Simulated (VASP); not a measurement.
Write the native input for VASP 6.6.1 that does the following.

| Quantity | Value |
| --- | --- |
| Task | single point |
| Functional | r2SCAN |
| Dispersion | D4 |
| Potentials or basis | VASP PAW PBE potentials, release 64 (W_sv, Cl) |
| Cutoff | 520 eV |
| k mesh | 1 × 1 × 1 |
| Occupations | gaussian, width 0.05 eV |
| Spin | collinear spin, typed start |
| Starting moments | [1.0, 0.0, 0.0, 0.0, 0.0, 0.0] μB |
| Dipole correction | no |
| Further INCAR settings | ALGO = Normal; EDIFF = 1e-07; NBANDS = 38 |

Molecule: WCl5, in a box.

```
CELL_PARAMETERS angstrom
14.00000 0.00000 0.00000
0.00000 14.00000 0.00000
0.00000 0.00000 14.00000
ATOMIC_POSITIONS crystal
W 0.49719 0.50000 0.50000
Cl 0.49961 0.50000 0.66499
Cl 0.49961 0.50000 0.33501
Cl 0.65724 0.50000 0.50000
Cl 0.42317 0.64107 0.50000
Cl 0.42317 0.35893 0.50000
```

One way to write it, as run:

POSCAR

```
WCl5
1.0
   14.0000000000      0.0000000000      0.0000000000
    0.0000000000     14.0000000000      0.0000000000
    0.0000000000      0.0000000000     14.0000000000
W Cl
1 5
Direct
    0.4971885377      0.5000000000      0.5000000000
    0.4996124509      0.5000000000      0.6649937678
    0.4996124509      0.5000000000      0.3350062322
    0.6572366774      0.5000000000      0.5000000000
    0.4231749465      0.6410658899      0.5000000000
    0.4231749465      0.3589341101      0.5000000000
```

INCAR.step1

```
SYSTEM = WCl5
ALGO = Normal ; EDIFF = 1E-4
ENCUT = 520 ; GGA = PE
ISMEAR = 0 ; ISPIN = 2
LASPH = .TRUE. ; LCHARG = .FALSE.
LMAXMIX = 4 ; LREAL = .FALSE.
LWAVE = .TRUE. ; MAGMOM = 1 0 0 0 0 0
NBANDS = 38 ; NELM = 150
PREC = Accurate ; SIGMA = 0.05
```

INCAR.step2

```
SYSTEM = WCl5
ALGO = Normal ; EDIFF = 1E-7
ENCUT = 520 ; ISIF = 2
ISMEAR = 0 ; ISPIN = 2
ISTART = 1 ; IVDW = 13
LASPH = .TRUE. ; LCHARG = .FALSE.
LMAXMIX = 4 ; LMIXTAU = .TRUE.
LORBIT = 11 ; LREAL = .FALSE.
LWAVE = .FALSE. ; MAGMOM = 1 0 0 0 0 0
METAGGA = R2SCAN ; NBANDS = 38
NELM = 150 ; PREC = Accurate
SIGMA = 0.05 ; VDW_A1 = 0.51559235
VDW_A2 = 5.77342911 ; VDW_S6 = 1.0
VDW_S8 = 0.6018749
```

KPOINTS

```
k-points
0
G
  1 1 1
  0 0 0
```

Potentials or basis: VASP PAW PBE potentials, release 64 (W_sv, Cl).

Run with:

```sh
$ cat potpaw_PBE.64/W_sv/POTCAR potpaw_PBE.64/Cl/POTCAR > POTCAR
$ cp INCAR.step1 INCAR
$ mpirun -np 1 vasp_gam > vasp.out
$ cp INCAR.step2 INCAR
$ mpirun -np 1 vasp_gam > vasp.out
```

Results of the run:

```yaml
Largest_force: 0.021 eV/Å
Gap_between_the_frontier_levels: 0.52 eV
Net_moment: 1.00 μB per cell
Site_moments: W +0.75; Cl +0.04, +0.02, -0.01 μB
Valence_electrons_inside_the_program's_atomic_spheres: W 11.80; Cl 5.15, 5.14
Dispersion_energy_per_atom: -0.014 eV
```

Caveat: the PAW data sets were made with another functional, which shifts forces and pressure a little; spin-orbit coupling is left out, which moves the levels of the heavy elements.

It took 43 min on 1 thread of Intel(R) Xeon(R) 6975P-C (Granite Rapids) (shared host), peak memory 4 GiB.
